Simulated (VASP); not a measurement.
A 63-atom supercell of PbTe (rock salt) holds Pb vacancy in charge state +0. It is relaxed twice, once without spin polarisation (0 μB) and once with the total moment held at 2 μB. Calculation: PBE GGA, VASP's PBE PAW potentials (set 64) (plane waves; VASP). Settings: PREC = Normal, LREAL = Auto, ISYM = 0, EDIFF = 1E-5, 400 eV cut-off, 1×1×1 Γ-centred mesh, Gaussian smearing of 0.050 eV, potentials Te Pb.

The supercell is sampled at Γ alone, which is coarse: total energies, pressure and levels can be off, energies of defects by several tenths of an eV.

**Question.** Does either spin state lie clearly lower in these runs?

**Answer.** No. Extrapolated to zero smearing, the two energies agree to 0.00 eV. That is far below the smearing width and the error of sampling at Γ alone, so these runs don't settle which state is the ground state.

The cell is a supercell with a defect, built from PbTe (rock salt).
